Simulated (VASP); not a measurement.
These are SCAN meta-GGA, VASP's PBE PAW potentials (set 64) (plane waves; VASP) values and carry that method's errors.

VASP ran on this input.

File KPOINTS:
```
Automatic mesh
0
Gamma
7 7 7
0 0 0
```

### INCAR
```
ALGO=Normal
ENCUT=520   # plane-wave cut-off (eV)
LEFG=.TRUE.
LASPH=.TRUE.   # aspherical one-centre terms
PREC=Accurate
LCHARG=.FALSE.
ISIF=2   # forces and stress, cell fixed
SYSTEM=LaAlO3
NEDOS=601   # DOS grid
EDIFF=1E-7   # SCF stop (eV)
LWAVE=.FALSE.
LMAXMIX=6
NELM=100
LMIXTAU=.TRUE.
LORBIT=11
LREAL=.FALSE.   # projection in real space or not
ISMEAR=-5   # tetrahedra, Bloechl
METAGGA=SCAN
```

KPOINTS_OPT:
```
k-points along high-symmetry lines
10
Line-mode
Reciprocal
  0.000000   0.000000   0.000000 ! GAMMA
  0.000000   0.500000   0.000000 ! X

  0.000000   0.500000   0.000000 ! X
  0.500000   0.500000   0.000000 ! M

  0.500000   0.500000   0.000000 ! M
  0.000000   0.000000   0.000000 ! GAMMA

  0.000000   0.000000   0.000000 ! GAMMA
  0.500000   0.500000   0.500000 ! R

  0.500000   0.500000   0.500000 ! R
  0.000000   0.500000   0.000000 ! X

  0.500000   0.500000   0.500000 ! R
  0.500000   0.500000   0.000000 ! M
```

File POSCAR:
```
LaAlO3
1
    3.7787418291     0.0000000000     0.0000000000
    0.0000000000     3.7787418291     0.0000000000
    0.0000000000    -0.0000000000     3.7787418291
La Al O
1 1 3
Direct
  0.0000000000   0.0000000000   0.0000000000
  0.5000000000   0.5000000000   0.5000000000
  0.5000000000   0.0000000000   0.5000000000
  0.0000000000   0.5000000000   0.5000000000
  0.5000000000   0.5000000000   0.0000000000
```

POTCAR, in this order: La Al O (PBE.64 set). Program: vasp_std.

Estimate the energy per atom (σ→0), band gap (over mesh and band path).

| Item | Value |
|---|---|
| energy per atom (σ→0) | -17.598 eV/atom |
| band gap (over mesh and band path) | 4.02 eV |

### OSZICAR
```
...
DAV:  18    -0.879899792947E+02   -0.45674E-05   -0.25843E-05  1436   0.466E-02    0.523E-03
DAV:  19    -0.879899784034E+02    0.89129E-06   -0.38754E-06  1248   0.191E-02    0.236E-03
DAV:  20    -0.879899779743E+02    0.42914E-06   -0.15369E-06  1288   0.132E-02    0.154E-03
DAV:  21    -0.879899780501E+02   -0.75773E-07   -0.18298E-07   840   0.490E-03
   1 F= -.87989978E+02 E0= -.87989978E+02  d E =0.000000E+00
       N       E                     dE             ncg
       N       E                     dE             ncg
       N       E                     dE             ncg
```

The compound is LaAlO3 in the cubic perovskite structure, the ideal cubic form; the compound distorts at low or room temperature. It was relaxed first.
